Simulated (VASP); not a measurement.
## A VASP study of GeAu2 (revPBE + D4): structure first, properties next

What structure does GeAu2 take at this level, and what are its properties? The steps: full relaxation (revPBE + D4), second relaxation, density, ELF and potential (revPBE + D4), bands along the symmetry lines (revPBE + D4), total and projected DOS (revPBE + D4), volume scan with revPBE + D4, fit for revPBE + D4, core levels (revPBE + D4) and relaxing the atoms (revPBE + D4), changed input. The cell is invented: other elements were put on sites of a known structure type. It may not be a known or stable phase.

Main program and level: VASP 6.6.1; revPBE with D4; plane waves and PAW (Ge_d, Au); invented cell.

The database entry behind the starting cell differs from later determinations by our own check (c about 0.5 % long), so it need not match the best structure at ambient conditions.

## 1. The starting structure

Before any relaxation, the start is as follows. The structure is trigonal, space group P-3m1 (No. 164). The conventional cell has a = 3.173 Å, b = 3.173 Å, c = 5.802 Å, α = 90.00°, β = 90.00°, γ = 120.00°. Nearest to Ge lie 6 Au at 2.34 Å. Nearest to Au lie 3 Ge at 2.34 Å. Farther neighbours are not listed.

As a file:

```cif
data_structure
_symmetry_space_group_name_H-M 'P 1'
_symmetry_Int_Tables_number 1
_cell_length_a 3.1734
_cell_length_b 3.1734
_cell_length_c 5.8020
_cell_angle_alpha 90.000
_cell_angle_beta 90.000
_cell_angle_gamma 120.000
_cell_volume 50.60
loop_
_atom_site_label
_atom_site_type_symbol
_atom_site_fract_x
_atom_site_fract_y
_atom_site_fract_z
_atom_site_occupancy
Ge1 Ge 0.00000 0.00000 0.00000 1
Au2 Au 0.33333 0.66667 0.25000 1
Au3 Au 0.66667 0.33333 0.75000 1
```

## 2. Full relaxation (revPBE + D4)

Properties are meant for the cell that this level of theory prefers, so cell and atoms are relaxed first (ISIF = 3) until forces and stress are small; EDIFFG sets the threshold. revPBE by itself binds more weakly than PBE and expands cells; dispersion terms fitted to it are the larger for that. A dispersion term adds the long-range attraction that semilocal functionals lack. D4 lets the coefficients depend on atomic charges too.

Input file INCAR:

```
SYSTEM = GeAu2
PREC = Accurate
ENCUT = 410
EDIFF = 1E-06
NELM = 100
ISMEAR = -1
SIGMA = 0.05
LREAL = .FALSE.
ALGO = Normal
GGA = RE
IVDW = 13
LORBIT = 11
LWAVE = .FALSE.
LCHARG = .FALSE.
IBRION = 2
NSW = 60
ISIF = 3
EDIFFG = -0.01
```

Input file POSCAR:

```
GeAu2
1.0
    3.1734252800      0.0000000000      0.0000000000
   -1.5867126400      2.7482669100      0.0000000000
    0.0000000000      0.0000000000      5.8020201400
Ge Au
1 2
Direct
    0.0000000000      0.0000000000      0.0000000000
    0.3333333300      0.6666666700      0.2500000000
    0.6666666700      0.3333333300      0.7500000000
```

Input file KPOINTS:

```
Automatic mesh
0
Gamma
8 8 4
0 0 0
```

PAW data sets: Ge_d and Au (PBE family, release 64).

Command:

```console
> mpirun -np 1 vasp_std
```

What it wrote:

```text
[banner, memory and clock lines left out]
running    1 mpi-ranks, on    1 nodes
 distrk:  each k-point on    1 cores,    1 groups
 distr:  one band on    1 cores,    1 groups

 POSCAR found type information on POSCAR GeAu
 POSCAR found :  2 types and       3 ions
|                                                                             |
|               ----> ADVICE to this user running VASP <----                  |
|                                                                             |
|     You enforced a specific xc type in the INCAR file but a different       |
|     [... a line on the potential file left out ...]
|     I HOPE YOU KNOW WHAT YOU ARE DOING!                                     |
|                                                                             |

 LDA part: xc-table for (Slater+PW92), standard interpolation
 POSCAR, INCAR and KPOINTS ok, starting setup
 FFT: planning ... GRIDC
 FFT: planning ... GRID_SOFT
 FFT: planning ... GRID
 WAVECAR not read
 entering main loop
       N       E                     dE             d eps       ncg     rms          rms(c)
DAV:   1     0.273564301191E+03    0.27356E+03   -0.16018E+04  1866   0.316E+03
DAV:   2     0.199774002679E+02   -0.25359E+03   -0.24368E+03  1618   0.695E+02
DAV:   3    -0.740925462260E+01   -0.27387E+02   -0.27077E+02  1726   0.133E+02
DAV:   4    -0.816135037059E+01   -0.75210E+00   -0.75163E+00  1738   0.232E+01
DAV:   5    -0.817744686251E+01   -0.16096E-01   -0.16096E-01  1780   0.368E+00    0.166E+01
DAV:   6    -0.686762298845E+01    0.13098E+01   -0.50930E+00  2024   0.217E+01    0.939E+00
DAV:   7    -0.681187718497E+01    0.55746E-01   -0.25025E-01  1748   0.548E+00    0.493E+00
DAV:   8    -0.679283937153E+01    0.19038E-01   -0.35185E-02  2094   0.293E+00    0.312E-01
DAV:   9    -0.679166703839E+01    0.11723E-02   -0.70707E-03  2066   0.161E+00    0.138E-01
DAV:  10    -0.679168529165E+01   -0.18253E-04   -0.57954E-04  1932   0.233E-01    0.382E-02
DAV:  11    -0.679169389672E+01   -0.86051E-05   -0.27250E-05  1762   0.502E-02    0.160E-02
DAV:  12    -0.679169690364E+01   -0.30069E-05   -0.45893E-06  1658   0.348E-02    0.515E-03
DAV:  13    -0.679169641704E+01    0.48659E-06   -0.47523E-07   878   0.653E-03
   1 F= -.96801334E+01 E0= -.96764714E+01  d E =-.968013E+01
 curvature:   0.00 expect dE= 0.000E+00 dE for cont linesearch  0.000E+00
 trial: gam= 0.00000 g(F)=  0.344E+01 g(S)=  0.741E+01 ort = 0.000E+00 (trialstep = 0.100E+01)
 search vector abs. value=  0.109E+02
 bond charge predicted
       N       E                     dE             d eps       ncg     rms          rms(c)
DAV:   1    -0.997720719984E+02   -0.92980E+02   -0.40574E+03  1826   0.123E+03    0.108E+02
DAV:   2    -0.311601045859E+02    0.68612E+02   -0.19439E+02  1676   0.121E+02    0.397E+01
DAV:   3    -0.143481612279E+02    0.16812E+02   -0.28210E+01  1744   0.443E+01    0.389E+01
DAV:   4    -0.916911995871E+01    0.51790E+01   -0.54098E+00  1822   0.166E+01    0.156E+01
DAV:   5    -0.797809265567E+01    0.11910E+01   -0.25351E+00  1726   0.122E+01    0.220E+00
DAV:   6    -0.797214914724E+01    0.59435E-02   -0.14026E-01  1714   0.306E+00    0.106E+00
DAV:   7    -0.797513507270E+01   -0.29859E-02   -0.84640E-03  1630   0.586E-01    0.333E-01
DAV:   8    -0.797588026206E+01   -0.74519E-03   -0.27937E-03  1654   0.485E-01    0.210E-01
DAV:   9    -0.797587915280E+01    0.11093E-05   -0.11752E-04  1770   0.826E-02    0.321E-02
DAV:  10    -0.797589268787E+01   -0.13535E-04   -0.33225E-05  1612   0.452E-02    0.143E-02
DAV:  11    -0.797589387708E+01   -0.11892E-05   -0.25336E-06  1442   0.131E-02    0.290E-03
DAV:  12    -0.797589449217E+01   -0.61509E-06   -0.82779E-07  1028   0.790E-03
   2 F= -.99492672E+01 E0= -.99453357E+01  d E =-.269134E+00
[... from here on, the cycles between the ionic steps are left out ...]
   3 F= -.11458771E+02 E0= -.11454228E+02  d E =-.177864E+01
   4 F= -.11484907E+02 E0= -.11480291E+02  d E =-.180477E+01
   5 F= -.11491253E+02 E0= -.11486547E+02  d E =-.181112E+01
   6 F= -.11491720E+02 E0= -.11487035E+02  d E =-.181159E+01
   7 F= -.11695270E+02 E0= -.11690346E+02  d E =-.203551E+00
   8 F= -.12113349E+02 E0= -.12108323E+02  d E =-.621630E+00
   9 F= -.12162064E+02 E0= -.12157583E+02  d E =-.487143E-01
  10 F= -.12173176E+02 E0= -.12168606E+02  d E =-.598271E-01
  11 F= -.12178622E+02 E0= -.12173822E+02  d E =-.544585E-02
  12 F= -.12178633E+02 E0= -.12173818E+02  d E =-.545615E-02
  13 F= -.12183063E+02 E0= -.12177921E+02  d E =-.443050E-02
  14 F= -.12193661E+02 E0= -.12188675E+02  d E =-.150285E-01
  15 F= -.12166886E+02 E0= -.12163080E+02  d E =0.117466E-01
  16 F= -.12196435E+02 E0= -.12192070E+02  d E =-.178024E-01
  17 F= -.12196529E+02 E0= -.12192300E+02  d E =-.178969E-01
  18 F= -.12197846E+02 E0= -.12193658E+02  d E =-.131689E-02
  19 F= -.12200352E+02 E0= -.12196225E+02  d E =-.382268E-02
  20 F= -.12198777E+02 E0= -.12194860E+02  d E =-.224708E-02
  21 F= -.12200809E+02 E0= -.12196731E+02  d E =-.427987E-02
  22 F= -.12203502E+02 E0= -.12199435E+02  d E =-.269296E-02
  23 F= -.12208890E+02 E0= -.12204890E+02  d E =-.808096E-02
  24 F= -.12208180E+02 E0= -.12204383E+02  d E =-.737019E-02
  25 F= -.12210420E+02 E0= -.12206515E+02  d E =-.961026E-02
  26 F= -.12212410E+02 E0= -.12208514E+02  d E =-.199055E-02
  27 F= -.12214896E+02 E0= -.12211015E+02  d E =-.447688E-02
  28 F= -.12215490E+02 E0= -.12211636E+02  d E =-.507031E-02
  29 F= -.12215988E+02 E0= -.12212124E+02  d E =-.556877E-02
  30 F= -.12215986E+02 E0= -.12212122E+02  d E =-.556670E-02
  31 F= -.12216037E+02 E0= -.12212169E+02  d E =-.506613E-04
  32 F= -.12216073E+02 E0= -.12212199E+02  d E =-.865374E-04
  33 F= -.12216113E+02 E0= -.12212244E+02  d E =-.399647E-04
  34 F= -.12216137E+02 E0= -.12212281E+02  d E =-.638578E-04
  35 F= -.12216155E+02 E0= -.12212303E+02  d E =-.186988E-04
 trial-energy change:   -0.000019  1 .order   -0.000018   -0.000023   -0.000013
 step:   1.4879(harm=  1.4879)  dis= 0.00051  next Energy=   -12.216164 (dE=-0.269E-04)
 bond charge predicted
       N       E                     dE             d eps       ncg     rms          rms(c)
DAV:   1    -0.941455842247E+01    0.12480E-02   -0.10832E-02  1684   0.934E-01    0.106E-01
DAV:   2    -0.941431521613E+01    0.24321E-03   -0.49654E-04  1794   0.253E-01    0.552E-02
DAV:   3    -0.941426081560E+01    0.54401E-04   -0.59621E-05  2010   0.918E-02    0.291E-02
DAV:   4    -0.941424730989E+01    0.13506E-04   -0.20151E-05  2186   0.516E-02    0.719E-03
DAV:   5    -0.941424745755E+01   -0.14766E-06   -0.12290E-06   946   0.135E-02
  36 F= -.12216167E+02 E0= -.12212320E+02  d E =-.305988E-04
 curvature:  -1.58 expect dE=-0.177E-04 dE for cont linesearch -0.671E-07
 trial: gam= 0.29399 g(F)=  0.693E-05 g(S)=  0.424E-05 ort =-0.181E-05 (trialstep = 0.795E+00)
 search vector abs. value=  0.168E-04
 reached required accuracy - stopping structural energy minimisation
```

Wall time 8.2 min (1 MPI rank of Intel Xeon Platinum 8488C (Sapphire Rapids), shared host); peak memory 0.19 GiB.

The logs omit lines about the potential files and the build; timing stands in the text.

OUTCAR, selected parts (step 2):

```text
ion  position               nearest neighbor table
   1  0.000  0.000  0.000-   2 2.34   3 2.34   3 2.34   2 2.34   3 2.34   2 2.34
   2  0.333  0.667  0.250-   1 2.34   1 2.34   1 2.34   3 3.43   3 3.43   3 3.43   3 3.43   3 3.43
                             3 3.43
   3  0.667  0.333  0.750-   1 2.34   1 2.34   1 2.34   2 3.43   2 3.43   2 3.43   2 3.43   2 3.43
                             2 3.43

  LATTYP: Found a hexagonal cell.
 ALAT       =     3.1734252800
 C/A-ratio  =     1.8283147161

 Subroutine GETGRP returns: Found 12 space group operations
 (whereof 12 operations were pure point group operations)

The static configuration has the point symmetry D_3d.

 Found     35 irreducible k-points:

   k-points           NKPTS =     35   k-points in BZ     NKDIM =     35   number of bands    NBANDS=     22

   dimension x,y,z NGX =    24 NGY =   24 NGZ =   40
   dimension x,y,z NGXF=    48 NGYF=   48 NGZF=   80

   ENCUT  =  410.0 eV  30.13 Ry    5.49 a.u.   5.24  5.24  9.58*2*pi/ulx,y,z

   NELECT =      36.0000    total number of electrons

 k-points in reciprocal lattice and weights: Automatic mesh
   0.00000000  0.00000000  0.00000000       0.004
   0.12500000 -0.00000000  0.00000000       0.023
   0.25000000 -0.00000000  0.00000000       0.023
   0.37500000 -0.00000000  0.00000000       0.023
   0.50000000 -0.00000000  0.00000000       0.012
   0.12500000  0.12500000  0.00000000       0.023
   0.25000000  0.12500000  0.00000000       0.047
   0.37500000  0.12500000  0.00000000       0.047
   0.25000000  0.25000000  0.00000000       0.023
[...]
0.25000000  0.25000000  0.50000000       0.023
   0.37500000  0.25000000  0.50000000       0.023

 average (electrostatic) potential at core
       1 -70.8856       2 -65.1317       3 -65.1317

 E-fermi :   8.7288

 k-point     1 :       0.0000    0.0000    0.0000
  band No.  band energies     occupation
    ...
     14       4.5290      2.00000
     15       5.0249      2.00000
     16       5.0249      2.00000
     17       5.5519      2.00000
     18       5.5519      2.00000
     19      15.7613      0.00000
     20      15.7613      0.00000
     21      16.2311      0.00000
     22      16.2372      0.00000

 k-point     2 :       0.1250   -0.0000    0.0000
  band No.  band energies     occupation
    ...
     14       4.5242      2.00000
     15       4.9751      2.00000
     16       5.0846      2.00000
     17       5.6203      2.00000
     18       6.0768      2.00000
     19      13.4987      0.00000
     20      15.0079      0.00000
     21      16.0536      0.00000
     22      16.7089      0.00000

 k-point     3 :       0.2500   -0.0000    0.0000
  band No.  band energies     occupation
    ...
     14       4.8718      2.00000
     15       5.2285      2.00000
     16       5.5996      2.00000
     17       5.7149      2.00000
     18       6.8890      2.00000
     19      10.3111      0.00000
     20      13.7128      0.00000
     21      15.2868      0.00000
     22      17.4963      0.00000

  DFT-D4 for vdW energy calculation

  Edisp (eV):   -2.80192

  Total       0.00974     0.00974     0.00860     0.00000    -0.00000     0.00000
  in kB       0.29742     0.29742     0.26249     0.00000    -0.00000     0.00000
  external pressure =        0.29 kB  Pullay stress =        0.00 kB

  energy-cutoff  :      410.00
  volume of cell :       52.49
      direct lattice vectors                 reciprocal lattice vectors
     3.090895276 -0.000000000  0.000000000     0.323530858  0.186790628  0.000000000
    -1.545447638  2.676793830 -0.000000000     0.000000000  0.373581256  0.000000000
    -0.000000000 -0.000000000  6.344345522    -0.000000000  0.000000000  0.157620671

 POSITION                                       TOTAL-FORCE (eV/Angst)
 -----------------------------------------------------------------------------------
      0.00000      0.00000      0.00000         0.000000      0.000000      0.000000
     -0.00000      1.78453      2.04064        -0.000000     -0.000000      0.008476
      1.54545      0.89226      4.30370         0.000000      0.000000     -0.008476
 -----------------------------------------------------------------------------------
    total drift:                               -0.000000     -0.000000     -0.000000

  FREE ENERGIE OF THE ION-ELECTRON SYSTEM (eV)
  ---------------------------------------------------
  free  energy   TOTEN  =       -12.2161673060 eV

  energy  without entropy=      -12.2084728048  energy(sigma->0) =      -12.21232006

 reached required accuracy - stopping structural energy minimisation

 total charge
# of ion       s       p       d       tot
------------------------------------------
    1        1.217   0.974  10.058  12.249
    2        0.582   0.345   8.744   9.671
    3        0.582   0.345   8.744   9.671
--------------------------------------------------
tot          2.381   1.664  27.546  31.591

[... 3 further parts left out ...]
```

The k-mesh is coarse for a metal. The PAW data sets were made with PBE, which is usual practice but a small mismatch for other functionals. Dispersion corrections of this kind ignore metallic screening and tend to overbind metals. The run keeps the 12 symmetry operations of its start, so it cannot find a distortion of lower symmetry.

Step by step (22 of 36):

```
step  energy less that of the first step (eV)  largest force (eV/Å)  pressure (GPa)  volume (Å³)
   1                                   0.0000                5.9744           39.20        50.60
   3                                  -1.7786                0.8488           -6.40        64.51
   4                                  -1.8048                1.0670           -4.89        63.18
   6                                  -1.8116                1.2677           -3.29        62.10
   8                                  -2.4332                0.6834            4.60        52.54
   9                                  -2.4819                0.4401           -0.31        54.39
  11                                  -2.4985                0.0392           -0.63        54.36
  13                                  -2.5029                0.0879           -0.42        54.03
  14                                  -2.5135                0.2343            0.75        52.95
  16                                  -2.5163                0.3067            1.26        52.50
  18                                  -2.5177                0.3523            1.61        52.18
  19                                  -2.5202                0.3697            1.47        52.07
  21                                  -2.5207                0.3827            1.69        51.98
  23                                  -2.5288                0.2842            0.08        52.57
  24                                  -2.5280                0.1499           -1.99        53.45
  26                                  -2.5323                0.1764           -0.64        52.91
  28                                  -2.5354                0.0776            0.13        52.50
  29                                  -2.5359                0.0052           -0.12        52.61
  31                                  -2.5359                0.0065           -0.01        52.57
  33                                  -2.5360                0.0036            0.03        52.53
  34                                  -2.5360                0.0120           -0.06        52.55
  36                                  -2.5360                0.0085            0.03        52.49
```

```
conventional cell, symmetrised  before  after  change
                         a (Å)   3.173  3.091  -2.6 %
                         b (Å)   3.173  3.091  -2.6 %
                         c (Å)   5.802  6.344  +9.3 %
              volume (Å³/atom)   16.87  17.50  +3.7 %
```

The atoms that moved most (Å, as changes of fractional coordinates times the final cell):

```
atom     dx     dy      dz  length
 Au3  0.000  0.000  -0.455   0.455
 Au2  0.000  0.000   0.455   0.455
```

Final coordinates:

```xyz
3
Lattice="3.0909 0.0000 0.0000 -1.5454 2.6768 0.0000 0.0000 0.0000 6.3443" Properties=species:S:1:pos:R:3 pbc="T T T"
Ge    0.0000    0.0000    0.0000
Au    0.0000    1.7845    2.0406
Au    1.5454    0.8923    4.3037
```

Numbers from this step:

| Item | Value |
| --- | --- |
| electrons | 36 |
| bands | 22 |
| irreducible k-points | 35 |
| symmetry operations | 12 |
| free energy (TOTEN) | -12.22 eV |
| energy at zero smearing | -12.21 eV |
| Fermi energy | 8.729 eV |
| pressure | 0.02858 GPa |
| metallic | yes |
| SCF cycles over all ionic steps | 252 |

It ends with a largest force of 0.008 eV/Å and a pressure of 0.03 GPa.

(Part 1 of 4 ends here.)

[Lines on the potential files, build, host, timing and source positions are cut from VASP's logs without a mark.]

[Logs are printed without paths, hosts, clocks, repeated set-up lines and the standing remarks that a program may print on its own settings, such as how far it seeks lower states.]

[Hosts, paths, dates, database ids (printed as entryN), source tags and the programs' standing remarks are cut or masked in the printed files.]

[A measured line is paired with the nearest computed mode of its activity, which favours agreement.]

[In band tables of VASP the shares of atoms and orbitals are scaled to a sum of 1 inside the atoms' spheres.]
